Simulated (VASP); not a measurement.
# AgAu (P4/mmm) in VASP: further runs

The runs below take AgAu through relaxation of cell and atoms, single point, with PBEsol+D4, RPBE+D3(BJ), RPBE+D4.

All numbers are computed with VASP 6.6.1; they aren't measurements. Logs are shortened: lines on timing, memory, paths and dates and some standing lists are left out, and cuts for length are marked.

### Step 1. The cell of the first run

The structure is tetragonal, space group P4/mmm (No. 123). The conventional cell has a = 3.057 Å, b = 3.057 Å, c = 4.295 Å, α = 90.00°, β = 90.00°, γ = 90.00°. Within 4.0 Å of Ag (site symmetry 4/mmm) lie 8 Au at 3.05 Å and 4 Ag at 3.06 Å. Au (site symmetry 4/mmm) has 8 Ag at 3.05 Å and 4 Au at 3.06 Å within 4.0 Å.

### Step 2. Relaxation of cell and atoms, PBEsol+D4

File INCAR:

```
  PREC = Accurate
  ENCUT = 500
  EDIFF = 1E-7
  ISMEAR = -1
  SIGMA = 0.05
  LREAL = F
  LASPH = T
  NELM = 120
  ALGO = Normal
  ISIF = 3
  LWAVE = F
  LCHARG = F
  GGA = PS
  IVDW = 13
  IBRION = 2
  NSW = 60
  EDIFFG = -0.01
  GGA_COMPAT = F
  NELMIN = 4
```

File KPOINTS:

```
regular mesh
0
Gamma
  9 9 6
```

File POSCAR:

```
AgAu
1.0
    3.0573803200      0.0000000000      0.0000000000
    0.0000000000      3.0573803200      0.0000000000
    0.0000000000      0.0000000000      4.2952929800
Ag Au
1 1
Direct
    0.0000000000      0.0000000000      0.0000000000
    0.5000000000      0.5000000000      0.5000000000
```

Potentials or basis: VASP PAW PBE potentials, release 64 (Ag, Au).

Run with:

```console
cat potpaw_PBE.64/Ag/POTCAR potpaw_PBE.64/Au/POTCAR > POTCAR
mpirun -np 1 vasp_std > vasp.out
```

OUTCAR:

```text
PREC = Accurate
   ENCUT = 500
   EDIFF = 1E-7
   ISMEAR = -1
   LREAL = F
   LASPH = T
   NELM = 120
   ISIF = 3
   GGA = PS
   IVDW = 13
   IBRION = 2
   NSW = 60
   EDIFFG = -0.01
   NELMIN = 4

 ion  position               nearest neighbor table
   1  0.000  0.000  0.000-   2 3.05   2 3.05   2 3.05   2 3.05   2 3.05   2 3.05   2 3.05   2 3.05

   2  0.500  0.500  0.500-   1 3.05   1 3.05   1 3.05   1 3.05   1 3.05   1 3.05   1 3.05   1 3.05

  LATTYP: Found a simple tetragonal cell.
 ALAT       =     3.0573803200
 C/A-ratio  =     1.4048932519

  Lattice vectors:

 A1 = (   3.0573803200,   0.0000000000,   0.0000000000)
 A2 = (   0.0000000000,   3.0573803200,   0.0000000000)
 A3 = (   0.0000000000,   0.0000000000,   4.2952929800)

Analysis of symmetry for initial positions (statically):
=====================================================================
 Subroutine PRICEL returns:
 Original cell was already a primitive cell.

 Routine SETGRP: Setting up the symmetry group for a
 simple tetragonal supercell.

 Subroutine GETGRP returns: Found 16 space group operations
 (whereof 16 operations were pure point group operations)
 out of a pool of 16 trial point group operations.

The static configuration has the point symmetry D_4h.

Analysis of symmetry for dynamics (positions and initial velocities):
=====================================================================
 Subroutine PRICEL returns:
 Original cell was already a primitive cell.

 Routine SETGRP: Setting up the symmetry group for a
 simple tetragonal supercell.

 Subroutine GETGRP returns: Found 16 space group operations
 (whereof 16 operations were pure point group operations)
 out of a pool of 16 trial point group operations.

The dynamic configuration has the point symmetry D_4h.

 Subroutine INISYM returns: Found 16 space group operations
 (whereof 16 operations are pure point group operations),
 and found     1 'primitive' translations

----------------------------------------------------------------------------------------

                                     Primitive cell

  volume of cell :      40.1506

  direct lattice vectors                    reciprocal lattice vectors
     3.057380320  0.000000000  0.000000000     0.327077398  0.000000000  0.000000000
     0.000000000  3.057380320  0.000000000     0.000000000  0.327077398  0.000000000
     0.000000000  0.000000000  4.295292980     0.000000000  0.000000000  0.232812990

  length of vectors
     3.057380320  3.057380320  4.295292980     0.327077398  0.327077398  0.232812990

  position of ions in fractional coordinates (direct lattice)
     0.000000000  0.000000000  0.000000000
     0.500000000  0.500000000  0.500000000

  ion indices of the primitive-cell ions
   primitive index   ion index
                 1           1
                 2           2

----------------------------------------------------------------------------------------

 KPOINTS: regular mesh

Automatic generation of k-mesh.
 Grid dimensions read from file:
 generate k-points for:    9    9    6

 Generating k-lattice:

  Cartesian coordinates                     Fractional coordinates (reciprocal lattice)
     0.036341933  0.000000000  0.000000000     0.111111111  0.000000000  0.000000000
     0.000000000  0.036341933  0.000000000     0.000000000  0.111111111  0.000000000
     0.000000000  0.000000000  0.038802165     0.000000000  0.000000000  0.166666667

  Length of vectors
     0.036341933  0.036341933  0.038802165

  Shift w.r.t. Gamma in fractional coordinates (k-lattice)
     0.000000000  0.000000000  0.000000000

 Subroutine IBZKPT returns following result:
 ===========================================

 Found     60 irreducible k-points:

 Following reciprocal coordinates:
            Coordinates               Weight
  0.000000  0.000000  0.000000      1.000000
  0.111111  0.000000  0.000000      4.000000
  0.222222  0.000000  0.000000      4.000000
  0.333333  0.000000  0.000000      4.000000
  0.444444  0.000000  0.000000      4.000000
  0.111111  0.111111  0.000000      4.000000
[... 16 lines left out ...]
  0.333333  0.111111  0.166667     16.000000
  0.444444  0.111111  0.166667     16.000000
 [... further k-points ...]
   k-points           NKPTS =     60   k-points in BZ     NKDIM =     60   number of bands    NBANDS=     15
   number of dos      NEDOS =    301   number of ions     NIONS =      2
   total plane-waves  NPLWV =  18432
   dimension x,y,z NGX =    24 NGY =   24 NGZ =   32
   dimension x,y,z NGXF=    48 NGYF=   48 NGZF=   64
   ions per type =               1   1
   NGX,Y,Z   is equivalent  to a cutoff of  13.05, 13.05, 12.39 a.u.
   NGXF,Y,Z  is equivalent  to a cutoff of  26.10, 26.10, 24.77 a.u.
 SYSTEM =  unknown system
   PREC   = accura    normal or accurate (medium, high low for compatibility)
   ISTART =      0    job   : 0-new  1-cont  2-samecut
   ICHARG =      2    charge: 1-file 2-atom 10-const
   ISPIN  =      1    spin polarized calculation?
   LNONCOLLINEAR =      F non collinear calculations
   LSORBIT =      F    spin-orbit coupling
   LASPH  =      T    aspherical Exc in radial PAW
   ENCUT  =  500.0 eV  36.75 Ry    6.06 a.u.   5.57  5.57  7.83*2*pi/ulx,y,z
   NELM   =    120;   NELMIN=  4; NELMDL= -5     # of ELM steps
   EDIFF  = 0.1E-06   stopping-criterion for ELM
   LREAL  =      F    real-space projection
   EDIFFG = -.1E-01   stopping-criterion for IOM
   NSW    =     60    number of steps for IOM
   IBRION =      2    ionic relax: 0-MD 1-quasi-New 2-CG
   NFREE  =      1    steps in history (QN), initial steepest desc. (CG)
   ISIF   =      3    stress and relaxation
   ISYM   =      2    0-nonsym 1-usesym 2-fastsym
   POTIM  = 0.5000    time-step for ionic-motion
   TEBEG  =    0.0;   TEEND  =   0.0 temperature during run
   PSTRESS=    0.0 pullay stress
   NELECT =      22.0000    total number of electrons
   NUPDOWN=      -1.0000    fix difference up-down
   EMIN   =  10.00;   EMAX   =-10.00  energy-range for DOS
   EFERMI =   0.00;   METHOD = LEGACY
   ISMEAR =    -1;   SIGMA  =   0.05  broadening in eV -4-tet -1-fermi 0-gaus
   EFERMI_NEDOS =   21; number of points for ismear=-14 and -15
   IALGO  =     38    algorithm
   IMIX   =      4    mixing-type and parameters
     AMIX     =   0.40;   BMIX     =  1.00
     AMIX_MAG =   1.60;   BMIX_MAG =  1.00
  volume/ion in A,a.u.               =      20.08       135.47
  Fermi-wavevector in a.u.,A,eV,Ry     =   1.339631  2.531535 24.417164  1.794611
  Thomas-Fermi vector in A             =   2.468007
   LORBIT       =      0    0 simple, 1 ext, 2 COOP (PROOUT), +10 PAW based schemes
   GGA     = PS    functional components
   LHFCALC =     F    Hartree Fock is set to
   AEXX    =    0.0000 exact exchange contribution
   IVDW    =    13    specifies the selected vdW correction
   LEPSILON=     F    determine dielectric tensor
   LRPA    =     F    only Hartree local field effects (RPA)
 conjugate gradient relaxation of ions
 non-spin polarized calculation
  energy-cutoff  :      500.00
  volume of cell :       40.15
 maximum number of plane-waves:      1039
 NGX is ok and might be reduce to    24
   NGX = 11   NGY = 11   NGZ = 15

--------------------------------------- Ionic step        1  -------------------------------------------

 number of electron      21.9999995 magnetization

 Free energy of the ion-electron system (eV)
  ---------------------------------------------------
  ext. energy  EPLUGINS =         0.00000000
  ---------------------------------------------------
  free energy    TOTEN  =        -6.97265939 eV

  energy without entropy =       -6.96545514  energy(sigma->0) =       -6.96905726

------------------------ aborting loop because EDIFF is reached ----------------------------------------

  DFT-D4 for vdW energy calculation

  Edisp (eV):   -0.63494
[... 31 lines left out ...]
--------------------------------------- Ionic step        2  -------------------------------------------

 number of electron      22.0000000 magnetization

 E-fermi :  11.9087     XC(G=0): -13.7687

 val. band max:       11.8961322692   @ k =   0.4444   0.4444   0.0000
 cond. band min:      11.9109668224   @ k =   0.4444   0.3333   0.1667
 fundamental gap:      0.0148345532
 Fermi energy:        11.9087310425

 k-point     1 :       0.0000    0.0000    0.0000
  band No.  band energies     occupation
      1       1.0782      2.00000
      2       3.5076      2.00000
      3       3.7527      2.00000
      4       6.1777      2.00000
      5       6.1882      2.00000
      6       6.1882      2.00000
      7       7.8308      2.00000
      8       7.9088      2.00000
      9       9.4117      2.00000
     10       9.6880      2.00000
     11       9.6880      2.00000
     12      12.7376      0.00000
     13      19.8970      0.00000
     14      22.8539      0.00000
[... 401 lines left out ...]
      2       4.5920      2.00000
      3       5.4621      2.00000
      4       5.8741      2.00000
      5       6.0765      2.00000
      6       6.3734      2.00000
      7       7.0140      2.00000
      8       7.2285      2.00000
      9       8.6593      2.00000
     10       9.0207      2.00000
     11      10.5727      2.00000
     12      13.0885      0.00000
     13      18.1385      0.00000
     14      20.8518      0.00000
     15      24.8894      0.00000

 [... further k-points ...]

------------------------ aborting loop because EDIFF is reached ----------------------------------------

  DFT-D4 for vdW energy calculation

  Edisp (eV):   -0.88107
[... 65 lines left out ...]
  FREE ENERGIE OF THE ION-ELECTRON SYSTEM (eV)
  ---------------------------------------------------
  free  energy   TOTEN  =        -8.1352680549 eV

  energy  without entropy=       -8.1288271035  energy(sigma->0) =       -8.13204758

[... ionic steps 4 to 9 ...]

--------------------------------------- Ionic step       10  -------------------------------------------

 number of electron      21.9999999 magnetization

------------------------ aborting loop because EDIFF is reached ----------------------------------------
[... 75 lines left out ...]
--------------------------------------- Ionic step       12  -------------------------------------------

 number of electron      22.0000000 magnetization

 Free energy of the ion-electron system (eV)
  ---------------------------------------------------
  ext. energy  EPLUGINS =         0.00000000
  ---------------------------------------------------
  free energy    TOTEN  =        -7.36714121 eV

  energy without entropy =       -7.36244266  energy(sigma->0) =       -7.36479193

 E-fermi :   9.3766     XC(G=0): -12.8865

 val. band max:        9.2364559222   @ k =   0.2222   0.1111   0.3333
 cond. band min:       9.4255539068   @ k =   0.4444   0.1111   0.5000
 fundamental gap:      0.1890979846
 Fermi energy:         9.3765772302

 k-point     1 :       0.0000    0.0000    0.0000
  band No.  band energies     occupation
      1       0.0285      2.00000
      2       2.3556      2.00000
      3       2.5458      2.00000
      4       4.3382      2.00000
      5       4.5277      2.00000
      6       4.5277      2.00000
      7       5.7174      2.00000
      8       5.7963      2.00000
      9       7.0397      2.00000
     10       7.2021      2.00000
     11       7.2021      2.00000
     12      10.2816      0.00000
     13      15.7138      0.00000
     14      20.0805      0.00000
[... 401 lines left out ...]
      2       3.2100      2.00000
      3       3.9282      2.00000
      4       4.2648      2.00000
      5       4.3807      2.00000
      6       4.6523      2.00000
      7       5.1622      2.00000
      8       5.3471      2.00000
      9       6.4136      2.00000
     10       6.7146      2.00000
     11       8.1682      2.00000
     12      10.4660      0.00000
     13      14.7418      0.00000
     14      17.3193      0.00000
     15      20.9543      0.00000

 [... further k-points ...]

------------------------ aborting loop because EDIFF is reached ----------------------------------------

  DFT-D4 for vdW energy calculation

  Edisp (eV):   -0.77141
[... 25 lines left out ...]
  FREE ENERGIE OF THE ION-ELECTRON SYSTEM (eV)
  ---------------------------------------------------
  free  energy   TOTEN  =        -8.1385512505 eV

  energy  without entropy=       -8.1338526976  energy(sigma->0) =       -8.13620197

 reached required accuracy - stopping structural energy minimisation
```

Run time: 2.2 min. Hardware: 1 thread of Intel Xeon 8481C, shared host; peak memory 0.19 GiB.

Results:

```yaml
Free_energy: -8.1386 eV
Relaxed_volume: 16.39 Å³/atom
Relaxed_cell: a = 2.830 Å, b = 2.830 Å, c = 4.093 Å, α = 90.00°, β = 90.00°, γ = 90.00°
Space_group_after_relaxing_to_0.1_Å: P4/mmm (No. 123)
Energy_gained_by_relaxing: 265.5 meV/atom
Ionic_steps: 12
Pressure_after_relaxing: 0.0 GPa
Band_gap_on_the_k_mesh: zero (bands 11 and 12 overlap by 6.29 eV)
Dispersion_energy_per_atom: -0.386 eV
```

Step by step:
```csv
step,energy change (eV),largest force (eV/Å),pressure (GPa),volume (Å³)
1,0.0000,0.0000,-18.03,40.15
2,-0.1287,0.0000,34.31,28.40
3,-0.5277,0.0000,-0.76,32.92
4,-0.5280,0.0000,-0.11,32.79
5,-0.5278,0.0000,0.57,32.65
6,-0.5290,0.0000,-0.66,32.90
7,-0.5290,0.0000,-0.69,32.91
8,-0.5300,0.0000,-0.52,32.88
9,-0.5309,0.0000,-0.18,32.81
10,-0.5309,0.0000,-0.16,32.81
11,-0.5309,0.0000,0.09,32.76
12,-0.5309,0.0000,0.02,32.77
```

Final structure:
```
Ag Au
1.0
     2.82956    0.00000    0.00000
     0.00000    2.82956    0.00000
     0.00000    0.00000    4.09323
Ag Au
1 1
Direct
  0.00000 0.00000 0.00000
  0.50000 0.50000 0.50000
```

Levels at points of the mesh, in eV from the Fermi level:
```csv
k point,band 8,band 9,band 10,band 11,band 12,band 13,band 14,band 15
"(0.00, 0.00, 0.00)",-3.58,-2.34,-2.17,-2.17,0.91,6.34,10.70,10.70
"(0.00, 0.00, 0.50)",-3.99,-3.46,-3.46,-3.39,-2.56,14.71,14.71,14.92
```

Caveat: the volume moved by over 15 % at a fixed basis, so the end points are rough; the PAW data sets were made with another functional, which shifts forces and pressure a little; spin-orbit coupling is left out, which moves the levels of the heavy elements.

[end of part 1 of 2]

The gap in the log of VASP goes by the Fermi energy; the results here count the filled bands.